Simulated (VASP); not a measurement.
# Ba in VASP: relaxation of the atoms with PBE+D3(BJ)

Aim: the relaxation of the atoms of Ba with PBE+D3(BJ).

Program: VASP 6.6.1. These are calculated values, not measurements. Logs are shortened: lines on timing, memory, paths and dates and some standing lists are left out, and cuts for length are marked.

### 1 The cell of the first run

The cell holds a slab with vacuum, 27 atoms: a = 15.060 Å, b = 15.060 Å, c = 17.020 Å, α = 90.00°, β = 90.00°, γ = 90.00°.

### 2 Relaxation of the atoms, PBE+D3(BJ)

INCAR reads:

```
  PREC = Accurate
  ENCUT = 520
  EDIFF = 1E-7
  ISMEAR = -1
  SIGMA = 0.05
  LREAL = Auto
  LASPH = T
  NELM = 80
  ALGO = Normal
  ISIF = 2
  LWAVE = F
  LCHARG = F
  GGA = PE
  IVDW = 12
  IBRION = 2
  NSW = 45
  EDIFFG = -0.08
```

KPOINTS reads:

```
Automatic mesh
0
Gamma
  1 1 1
```

POSCAR reads:

```
Ba
1.0
   15.0600000000      0.0000000000      0.0000000000
    0.0000000000     15.0600000000      0.0000000000
    0.0000000000      0.0000000000     17.0200000000
Ba
27
Selective dynamics
Direct
    0.0000000000      0.0000000000      0.0587544000  F F F
    0.3333333000      0.0000000000      0.0587544000  F F F
    0.6666667000      0.0000000000      0.0587544000  F F F
    0.0000000000      0.3333333000      0.0587544000  F F F
    0.3333333000      0.3333333000      0.0587544000  F F F
    0.6666667000      0.3333333000      0.0587544000  F F F
    0.0000000000      0.6666667000      0.0587544000  F F F
    0.3333333000      0.6666667000      0.0587544000  F F F
    0.6666667000      0.6666667000      0.0587544000  F F F
    0.1666667000      0.1666667000      0.2062280000  T T T
    0.5000000000      0.1666667000      0.2062280000  T T T
    0.8333333000      0.1666667000      0.2062280000  T T T
    0.1666667000      0.5000000000      0.2062280000  T T T
    0.5000000000      0.5000000000      0.2062280000  T T T
    0.8333333000      0.5000000000      0.2062280000  T T T
    0.1666667000      0.8333333000      0.2062280000  T T T
    0.5000000000      0.8333333000      0.2062280000  T T T
    0.8333333000      0.8333333000      0.2062280000  T T T
    0.0000000000      0.0000000000      0.3537015000  T T T
    0.3333333000      0.0000000000      0.3537015000  T T T
    0.6666667000      0.0000000000      0.3537015000  T T T
    0.0000000000      0.3333333000      0.3537015000  T T T
    0.3333333000      0.3333333000      0.3537015000  T T T
    0.6666667000      0.3333333000      0.3537015000  T T T
    0.0000000000      0.6666667000      0.3537015000  T T T
    0.3333333000      0.6666667000      0.3537015000  T T T
    0.6666667000      0.6666667000      0.3537015000  T T T
```

Potentials or basis: VASP PAW PBE potentials, release 64 (Ba_sv).

Started as:

```
cat potpaw_PBE.64/Ba_sv/POTCAR > POTCAR
mpirun -np 4 vasp_gam > vasp.out
```

OUTCAR:

```text
PREC = Accurate
   ENCUT = 520
   EDIFF = 1E-7
   ISMEAR = -1
   LREAL = Auto
   LASPH = T
   NELM = 80
   ISIF = 2
   GGA = PE
   IVDW = 12
   IBRION = 2
   NSW = 45
   EDIFFG = -0.08
 IVDW          = 12

 ion  position               nearest neighbor table
   1  0.000  0.000  0.059-  10 4.35  12 4.35  16 4.35  18 4.35
   2  0.333  0.000  0.059-  10 4.35  16 4.35  11 4.35  17 4.35
   3  0.667  0.000  0.059-  12 4.35  18 4.35  17 4.35  11 4.35
   4  0.000  0.333  0.059-  10 4.35  12 4.35  13 4.35  15 4.35
   5  0.333  0.333  0.059-  10 4.35  11 4.35  13 4.35  14 4.35
   6  0.667  0.333  0.059-  12 4.35  11 4.35  15 4.35  14 4.35
   7  0.000  0.667  0.059-  16 4.35  18 4.35  13 4.35  15 4.35
   8  0.333  0.667  0.059-  16 4.35  13 4.35  17 4.35  14 4.35
   9  0.667  0.667  0.059-  18 4.35  17 4.35  15 4.35  14 4.35
  10  0.167  0.167  0.206-  23 4.35  22 4.35  20 4.35   5 4.35  19 4.35   4 4.35   2 4.35   1 4.35
[... 33 lines left out ...]
 A1 = (  15.0600000000,   0.0000000000,   0.0000000000)
 A2 = (   0.0000000000,  15.0600000000,   0.0000000000)
 A3 = (   0.0000000000,   0.0000000000,  17.0200000000)

Analysis of symmetry for initial positions (statically):
=====================================================================
 Subroutine PRICEL returns following result:

  LATTYP: Found a simple tetragonal cell.
 ALAT       =     5.0199994980
 C/A-ratio  =     3.3904385861
[... 12 lines left out ...]
 Subroutine GETGRP returns: Found 16 space group operations
 (whereof  8 operations were pure point group operations)
 out of a pool of 16 trial point group operations.

The static configuration has the point symmetry C_4v.
 The point group associated with its full space group is D_4h.

Analysis of symmetry for dynamics (positions and initial velocities):
=====================================================================
 Subroutine PRICEL returns following result:

  LATTYP: Found a simple tetragonal cell.
 ALAT       =     5.0199994980
 C/A-ratio  =     3.3904385861
[... 12 lines left out ...]
 Subroutine GETGRP returns: Found 16 space group operations
 (whereof  8 operations were pure point group operations)
 out of a pool of 16 trial point group operations.

The dynamic configuration has the point symmetry C_4v.
 The point group associated with its full space group is D_4h.

Analysis of constrained symmetry for selective dynamics:
=====================================================================
 Subroutine PRICEL returns following result:

  LATTYP: Found a simple tetragonal cell.
 ALAT       =     5.0199994980
 C/A-ratio  =     3.3904385861
[... 12 lines left out ...]
 Subroutine GETGRP returns: Found  8 space group operations
 (whereof  8 operations were pure point group operations)
[... 90 lines left out ...]
   PSTRESS=    0.0 pullay stress
   NELECT =     270.0000    total number of electrons
   NUPDOWN=      -1.0000    fix difference up-down
   EMIN   =  10.00;   EMAX   =-10.00  energy-range for DOS
   EFERMI =   0.00;   METHOD = LEGACY
   ISMEAR =    -1;   SIGMA  =   0.05  broadening in eV -4-tet -1-fermi 0-gaus
   EFERMI_NEDOS =   21; number of points for ismear=-14 and -15
   IALGO  =     38    algorithm
   IMIX   =      4    mixing-type and parameters
     AMIX     =   0.40;   BMIX     =  1.00
     AMIX_MAG =   1.60;   BMIX_MAG =  1.00
  volume/ion in A,a.u.               =     142.97       964.81
  Fermi-wavevector in a.u.,A,eV,Ry     =   0.674517  1.274652  6.190287  0.454973
  Thomas-Fermi vector in A             =   1.751259
   LORBIT       =      0    0 simple, 1 ext, 2 COOP (PROOUT), +10 PAW based schemes
   GGA     = PE    functional components
   LHFCALC =     F    Hartree Fock is set to
   AEXX    =    0.0000 exact exchange contribution
   IVDW    =    12    specifies the selected vdW correction
   LEPSILON=     F    determine dielectric tensor
   LRPA    =     F    only Hartree local field effects (RPA)
 conjugate gradient relaxation of ions
 non-spin polarized calculation
  energy-cutoff  :      520.00
  volume of cell :     3860.20
 maximum number of plane-waves:     51962
   NGX = 57   NGY = 57   NGZ = 63

 number of electron     269.9999996 magnetization

 Free energy of the ion-electron system (eV)
  ---------------------------------------------------
  ext. energy  EPLUGINS =         0.00000000
  ---------------------------------------------------
  free energy    TOTEN  =       -41.70862796 eV

  energy without entropy =      -41.22179590  energy(sigma->0) =      -41.46521193

 E-fermi :  -0.3982     XC(G=0):  -4.2642

 val. band max:       -0.4420906538   @ k =   0.0000   0.0000   0.0000
 cond. band min:      -0.2837748103   @ k =   0.0000   0.0000   0.0000
 fundamental gap:      0.1583158435
 Fermi energy:        -0.3981691258

 k-point     1 :       0.0000    0.0000    0.0000
  band No.  band energies     occupation
      1     -29.9697      2.00000
      2     -29.9676      2.00000
      3     -29.9671      2.00000
      4     -29.9671      2.00000
      5     -29.9671      2.00000
      6     -29.9671      2.00000
[... 139 lines left out ...]
    146      -0.0425      0.00163
    147      -0.0425      0.00163
 [bands above 147 left out]

------------------------ aborting loop because EDIFF is reached ----------------------------------------

 Edisp (eV)   -3.22662

 E8    (eV) :    -1.9241

  FORCE on cell =-STRESS in cart. coord.  units (eV):
  Direction    XX          YY          ZZ          XY          YZ          ZX
  --------------------------------------------------------------------------------------
  -------------------------------------------------------------------------------------
  Total     -13.28038   -13.28038     1.05529     0.00000     0.00000     0.00000
  in kB      -5.51203    -5.51203     0.43800     0.00000     0.00000     0.00000
  external pressure =       -3.53 kB  Pullay stress =        0.00 kB

 VOLUME and BASIS-vectors are now :
 -----------------------------------------------------------------------------
  energy-cutoff  :      520.00
  volume of cell :     3860.20
      direct lattice vectors                 reciprocal lattice vectors
    15.060000000  0.000000000  0.000000000     0.066401062  0.000000000  0.000000000
     0.000000000 15.060000000  0.000000000     0.000000000  0.066401062  0.000000000
     0.000000000  0.000000000 17.020000000     0.000000000  0.000000000  0.058754407

 POSITION                                       TOTAL-FORCE (eV/Angst)
 -----------------------------------------------------------------------------------
      0.00000      0.00000      1.00000         0.000000     -0.000000     -0.029124
      5.02000      0.00000      1.00000         0.000000     -0.000000     -0.029124
     10.04000      0.00000      1.00000        -0.000000      0.000000     -0.029124
      0.00000      5.02000      1.00000         0.000000      0.000000     -0.029124
      5.02000      5.02000      1.00000         0.000000      0.000000     -0.029124
     10.04000      5.02000      1.00000        -0.000000      0.000000     -0.029124
[... 19 lines left out ...]
      5.02000     10.04000      6.02000         0.000000     -0.000000      0.029144
     10.04000     10.04000      6.02000         0.000000     -0.000000      0.029144
 -----------------------------------------------------------------------------------
    total drift:                                0.000000     -0.000000      0.010760

  FREE ENERGIE OF THE ION-ELECTRON SYSTEM (eV)
  ---------------------------------------------------
  free  energy   TOTEN  =       -44.9352510754 eV

  energy  without entropy=      -44.4484190136  energy(sigma->0) =      -44.69183504

 reached required accuracy - stopping structural energy minimisation
```

CONTCAR:

```text
Ba
   1.00000000000000
    15.0600000000000005    0.0000000000000000    0.0000000000000000
     0.0000000000000000   15.0600000000000005    0.0000000000000000
     0.0000000000000000    0.0000000000000000   17.0199999999999996
  Ba
    27
Selective dynamics
Direct
     0.0000000000000000    0.0000000000000000    0.0587543999999980   F   F   F
     0.3333332999999996    0.0000000000000000    0.0587543999999980   F   F   F
     0.6666667000000004    0.0000000000000000    0.0587543999999980   F   F   F
     0.0000000000000000    0.3333332999999996    0.0587543999999980   F   F   F
     0.3333332999999996    0.3333332999999996    0.0587543999999980   F   F   F
     0.6666667000000004    0.3333332999999996    0.0587543999999980   F   F   F
     0.0000000000000000    0.6666667000000004    0.0587543999999980   F   F   F
     0.3333332999999996    0.6666667000000004    0.0587543999999980   F   F   F
     0.6666667000000004    0.6666667000000004    0.0587543999999980   F   F   F
     0.1666667000000004    0.1666667000000004    0.2062280000000030   T   T   T
     0.5000000000000000    0.1666667000000004    0.2062280000000030   T   T   T
     0.8333332999999996    0.1666667000000004    0.2062280000000030   T   T   T
     0.1666667000000004    0.5000000000000000    0.2062280000000030   T   T   T
     0.5000000000000000    0.5000000000000000    0.2062280000000030   T   T   T
     0.8333332999999996    0.5000000000000000    0.2062280000000030   T   T   T
[... 38 lines left out ...]
  0.00000000E+00  0.00000000E+00  0.00000000E+00
  0.00000000E+00  0.00000000E+00  0.00000000E+00
```

Wall time 9.7 min (4 MPI ranks of Intel Xeon Platinum 8375C at 2.90GHz (Ice Lake), shared host); peak memory 0.89 GiB.

What came out:

* Free energy: -44.9353 eV
* Band gap on the k mesh: zero (filled and empty bands touch)
* Dispersion energy per atom: -0.120 eV

Final structure:
```
CELL_PARAMETERS angstrom
15.06000 0.00000 0.00000
0.00000 15.06000 0.00000
0.00000 0.00000 17.02000
ATOMIC_POSITIONS crystal
Ba 0.00000 0.00000 0.05875
Ba 0.33333 0.00000 0.05875
Ba 0.66667 0.00000 0.05875
Ba 0.00000 0.33333 0.05875
Ba 0.33333 0.33333 0.05875
Ba 0.66667 0.33333 0.05875
Ba 0.00000 0.66667 0.05875
Ba 0.33333 0.66667 0.05875
Ba 0.66667 0.66667 0.05875
Ba 0.16667 0.16667 0.20623
Ba 0.50000 0.16667 0.20623
Ba 0.83333 0.16667 0.20623
Ba 0.16667 0.50000 0.20623
Ba 0.50000 0.50000 0.20623
Ba 0.83333 0.50000 0.20623
Ba 0.16667 0.83333 0.20623
Ba 0.50000 0.83333 0.20623
Ba 0.83333 0.83333 0.20623
Ba 0.00000 0.00000 0.35370
Ba 0.33333 0.00000 0.35370
Ba 0.66667 0.00000 0.35370
Ba 0.00000 0.33333 0.35370
Ba 0.33333 0.33333 0.35370
Ba 0.66667 0.33333 0.35370
Ba 0.00000 0.66667 0.35370
Ba 0.33333 0.66667 0.35370
Ba 0.66667 0.66667 0.35370
```

Caveat: the k points lie up to 0.42 Å⁻¹ apart; the relaxation stopped at its first step, so nothing moved; there is no dipole correction, which matters where the two faces differ; spin-orbit coupling is left out, which moves the levels of the heavy elements.

The gap in the log of VASP goes by the Fermi energy; the results here count the filled bands.